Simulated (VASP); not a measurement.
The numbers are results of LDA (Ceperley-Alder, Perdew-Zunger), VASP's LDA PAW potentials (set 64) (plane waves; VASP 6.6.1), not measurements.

Input for VASP

KPOINTS:
```
K-points
0
Gamma
  13 13 13
```

### INCAR
```
ALGO=Normal
EDIFF=1E-6
EDIFFG=-0.02
ENCUT=500
IBRION=2
ISIF=3
ISMEAR=1
LASPH=T
LCHARG=F
LREAL=F
LWAVE=F
NELM=100
NSW=40
PREC=Accurate
PSTRESS=200
SIGMA=0.1
SYSTEM=K
```

**POSCAR**
```
K
1
   -2.0181056353     2.0181056353     2.0181056353
    2.0181056353    -2.0181056353     2.0181056353
    2.0181056353     2.0181056353    -2.0181056353
K
1
Direct
  0.0000000000   0.0000000000   0.0000000000
```

POTCAR, in this order: K_sv (LDA.64 set). Program: vasp_std.

Output

**OUTCAR**
```
 ion  position               nearest neighbor table
   1  0.000  0.000  0.000-
  LATTYP: Found a body centered cubic cell.
 ALAT       =     4.0362112706
 Subroutine PRICEL returns:
 Original cell was already a primitive cell.
 Subroutine GETGRP returns: Found 48 space group operations
The static configuration has the point symmetry O_h .
The dynamic configuration has the point symmetry O_h .
 Subroutine INISYM returns: Found 48 space group operations
 Subroutine IBZKPT returns following result:
 Found     84 irreducible k-points:

 Following reciprocal coordinates:
            Coordinates               Weight
  0.000000  0.000000  0.000000      1.000000
  0.076923  0.000000  0.000000     12.000000
  0.153846  0.000000  0.000000     12.000000
  0.230769  0.000000  0.000000     12.000000
  0.307692  0.000000  0.000000     12.000000
  0.384615  0.000000  0.000000     12.000000
  0.461538  0.000000  0.000000     12.000000
  0.076923  0.076923  0.000000     24.000000
  0.153846  0.076923  0.000000     48.000000
  0.230769  0.076923 -0.000000     48.000000
  0.307692  0.076923  0.000000     48.000000
  0.384615  0.076923  0.000000     48.000000
  0.461538  0.076923  0.000000     24.000000
  0.153846  0.153846  0.000000     24.000000
  0.230769  0.153846  0.000000     48.000000
  0.307692  0.153846  0.000000     48.000000
  0.384615  0.153846  0.000000     48.000000
  0.230769  0.230769  0.000000     24.000000
  0.307692  0.230769  0.000000     48.000000
  0.384615  0.230769  0.000000     24.000000
  0.307692  0.307692  0.000000     24.000000
  0.076923  0.076923  0.076923      8.000000
  0.153846  0.076923  0.076923     24.000000
  0.230769  0.076923  0.076923     24.000000
  0.307692  0.076923  0.076923     24.000000
  0.384615  0.076923  0.076923     24.000000
 -0.076923  0.076923  0.076923      6.000000
  0.153846  0.153846  0.076923     24.000000
  0.230769  0.153846  0.076923     48.000000
  0.307692  0.153846  0.076923     48.000000
  0.384615  0.153846  0.076923     24.000000
 -0.153846  0.153846  0.076923     24.000000
  0.230769  0.230769  0.076923     24.000000
  0.307692  0.230769  0.076923     48.000000
 -0.230769  0.230769  0.076923     24.000000
 -0.153846  0.230769  0.076923     24.000000
  0.307692  0.307692  0.076923      8.000000
 -0.307692  0.307692  0.076923     24.000000
 -0.230769  0.307692  0.076923     48.000000
 -0.384615  0.384615  0.076923     24.000000
   k-points           NKPTS =     84   k-points in BZ     NKDIM =     84   number of bands    NBANDS=      8
   number of dos      NEDOS =    301   number of ions     NIONS =      1
   total plane-waves  NPLWV =  21952
   dimension x,y,z NGX =    28 NGY =   28 NGZ =   28
   dimension x,y,z NGXF=    56 NGYF=   56 NGZF=   56
   ions per type =               1
   PREC   = accura    normal or accurate (medium, high low for compatibility)
   ISTART =      0    job   : 0-new  1-cont  2-samecut
   ICHARG =      2    charge: 1-file 2-atom 10-const
   ISPIN  =      1    spin polarized calculation?
   LNONCOLLINEAR =      F non collinear calculations
   LSORBIT =      F    spin-orbit coupling
   INIWAV =      1    electr: 0-lowe 1-rand  2-diag
   ENCUT  =  500.0 eV  36.75 Ry    6.06 a.u.   6.37  6.37  6.37*2*pi/ulx,y,z
   NELM   =    100;   NELMIN=  2; NELMDL= -5     # of ELM steps
   EDIFF  = 0.1E-05   stopping-criterion for ELM
   LREAL  =      F    real-space projection
   NLSPLINE    = F    spline interpolate recip. space projectors
   LMAXMIX     =    2 max onsite mixed and CHGCAR
   VOSKOWN=      0    Vosko Wilk Nusair interpolation
...
```

OSZICAR:
```
       N       E                     dE             d eps       ncg     rms          rms(c)
DAV:   1     0.501019294184E+02    0.50102E+02   -0.42691E+03  1352   0.966E+02
DAV:   2     0.495435342042E+00   -0.49606E+02   -0.49236E+02  1424   0.244E+02
DAV:   3    -0.567472357894E+00   -0.10629E+01   -0.10596E+01  2256   0.326E+01
DAV:   4    -0.582473965034E+00   -0.15002E-01   -0.15009E-01  1792   0.253E+00
DAV:   5    -0.582550840325E+00   -0.76875E-04   -0.76872E-04  2360   0.154E-01    0.555E+00
DAV:   6    -0.575910516523E+00    0.66403E-02   -0.18536E-02  1592   0.152E+00    0.364E+00
DAV:   7    -0.576987639553E+00   -0.10771E-02   -0.22732E-02  1688   0.153E+00    0.240E-01
DAV:   8    -0.576368158736E+00    0.61948E-03   -0.40325E-03  1616   0.832E-01    0.746E-02
DAV:   9    -0.576365344745E+00    0.28140E-05   -0.64198E-05  2120   0.623E-02    0.235E-02
DAV:  10    -0.576362072230E+00    0.32725E-05   -0.73412E-06  1936   0.330E-02    0.179E-03
DAV:  11    -0.576362167541E+00   -0.95311E-07   -0.35669E-07  1432   0.775E-03
   1 F= 0.35276732E+01 E0= 0.35279458E+01  d E =0.352767E+01
       N       E                     dE             d eps       ncg     rms          rms(c)
DAV:   1    -0.758674625466E+01   -0.70104E+01   -0.20468E+02  1528   0.186E+02    0.325E+01
DAV:   2    -0.404939836789E+00    0.71818E+01   -0.16385E+01  1368   0.488E+01    0.119E+01
DAV:   3     0.393102095127E+00    0.79804E+00   -0.38454E+00  2072   0.185E+01    0.658E+00
DAV:   4     0.358543611609E+00   -0.34558E-01   -0.44476E-01  1944   0.491E+00    0.263E+00
DAV:   5     0.294549789384E+00   -0.63994E-01   -0.11531E-01  1944   0.109E+00    0.783E-01
DAV:   6     0.283783129107E+00   -0.10767E-01   -0.63609E-03  1776   0.828E-01    0.479E-01
DAV:   7     0.285627565726E+00    0.18444E-02   -0.77084E-03  1896   0.732E-01    0.524E-02
DAV:   8     0.285633542372E+00    0.59766E-05   -0.75913E-05  1632   0.903E-02    0.464E-02
DAV:   9     0.285623585479E+00   -0.99569E-05   -0.11394E-05  2088   0.205E-02    0.323E-03
DAV:  10     0.285623607348E+00    0.21869E-07   -0.12699E-07   848   0.333E-03
   2 F= 0.32861063E+01 E0= 0.32860088E+01  d E =-.241567E+00
       N       E                     dE             d eps       ncg     rms          rms(c)
DAV:   1     0.373201011712E-03   -0.28525E+00   -0.38153E+00  1552   0.258E+01    0.389E+00
DAV:   2     0.124624661220E+00    0.12425E+00   -0.33502E-01  1608   0.744E+00    0.979E-01
DAV:   3     0.148060143140E+00    0.23435E-01   -0.10647E-01  2008   0.313E+00    0.101E+00
DAV:   4     0.144988997721E+00   -0.30711E-02   -0.38139E-03  2080   0.403E-01    0.388E-01
DAV:   5     0.143466072083E+00   -0.15229E-02   -0.56124E-03  1848   0.426E-01    0.102E-01
DAV:   6     0.143530467269E+00    0.64395E-04   -0.11117E-04  2048   0.733E-02    0.114E-02
DAV:   7     0.143531858171E+00    0.13909E-05   -0.58263E-06  2064   0.181E-02    0.240E-03
DAV:   8     0.143531554582E+00   -0.30359E-06   -0.33011E-07   784   0.475E-03
   3 F= 0.32813895E+01 E0= 0.32816681E+01  d E =-.246284E+00
```

File OUTCAR:
```
------------------------ aborting loop because EDIFF is reached ----------------------------------------
  FORCE on cell =-STRESS in cart. coord.  units (eV):
  Direction    XX          YY          ZZ          XY          YZ          ZX
  --------------------------------------------------------------------------------------
  Total        3.1251402      3.1251402      3.1251402      0.0000000      0.0000000     -0.0000000
  in kB      199.1893974    199.1893974    199.1893974      0.0000000      0.0000000     -0.0000000
  external PRESSURE =      -0.8106026 kB  Pullay stress =     200.0000000 kB
  volume of cell :       25.14
      direct lattice vectors                 reciprocal lattice vectors
    -1.845374970  1.845374970  1.845374970     0.000000000  0.270947644  0.270947644
     1.845374970 -1.845374970  1.845374970     0.270947644  0.000000000  0.270947644
     1.845374970  1.845374970 -1.845374970     0.270947644  0.270947644  0.000000000
 POSITION                                       TOTAL-FORCE (eV/Angst)
 -----------------------------------------------------------------------------------
      0.00000     -0.00000      0.00000        -0.000000     -0.000000      0.000000
 -----------------------------------------------------------------------------------
    total drift:                                0.000000      0.000000      0.000000
  FREE ENERGIE OF THE ION-ELECTRON SYSTEM (eV)
  ---------------------------------------------------
  free  energy   TOTEN  =         0.1435315546 eV

  energy  without entropy=        0.1443673339  energy(sigma->0) =        0.14381015
  enthalpy is  TOTEN    =         3.2813895209 eV   P V=        3.1378579663

 reached required accuracy - stopping structural energy minimisation
```
(Selected blocks of OUTCAR.)

**CONTCAR**
```
K
   1.00000000000000
    -1.8453749698041306    1.8453749698041306    1.8453749698041306
     1.8453749698041306   -1.8453749698041306    1.8453749698041306
     1.8453749698041306    1.8453749698041306   -1.8453749698041306
  K
     1
Direct
     0.0000000000000000    0.0000000000000000    0.0000000000000000
```

### OUTCAR
```
 val. band max:        3.7726676506   @ k =  -0.3077   0.3077   0.2308

 cond. band min:       3.8264691183   @ k =  -0.4615   0.4615   0.3846


 Fermi energy:         3.8042524176

 k-point     1 :       0.0000    0.0000    0.0000
  band No.  band energies     occupation
      1     -28.5750      2.00000
      2     -11.4155      2.00000
      3     -11.4155      2.00000
      4     -11.4155      2.00000
      5       0.3324      2.00000
      6       8.3052      0.00000
      7       8.3052      0.00000
      8       8.3052      0.00000

 k-point     2 :       0.0769    0.0000    0.0000
  band No.  band energies     occupation
      1     -28.5560      2.00000
      2     -11.5262      2.00000
      3     -11.4434      2.00000
      4     -11.4175      2.00000
      5       0.5459      2.00000
      6       8.1256      0.00000
      7       8.1944      0.00000
      8       8.5001      0.00000

 k-point     3 :       0.1538    0.0000    0.0000
  band No.  band energies     occupation
      1     -28.5029      2.00000
      2     -11.8203      2.00000
      3     -11.5198      2.00000
      4     -11.4232      2.00000
      5       1.1313      2.00000
      6       7.6839      0.00000
      7       7.7110      0.00000
      8       9.0723      0.00000

 k-point     4 :       0.2308    0.0000    0.0000
  band No.  band energies     occupation
      1     -28.4267      2.00000
      2     -12.2085      2.00000
      3     -11.6250      2.00000
      4     -11.4313      2.00000
      5       1.9357      2.00000
      6       6.9810      0.00000
      7       7.1597      0.00000
      8       9.9842      0.00000

 k-point     5 :       0.3077    0.0000    0.0000
  band No.  band energies     occupation
      1     -28.3441      2.00000
      2     -12.5936      2.00000
      3     -11.7338      2.00000
      4     -11.4401      2.00000
      5       2.7106      2.00000
      6       6.4741      0.00000
      7       6.6875      0.00000
...
```

Energy and stress use the plane-wave basis of the starting cell.

The solid is elemental K, held in the bcc structure. This run relaxes it under an external pressure of 20 GPa, where real potassium is no longer bcc (it turns to fcc at lower pressure), so the cell is a hypothetical one. Symmetry was kept, so distortions that lower it aren't found.
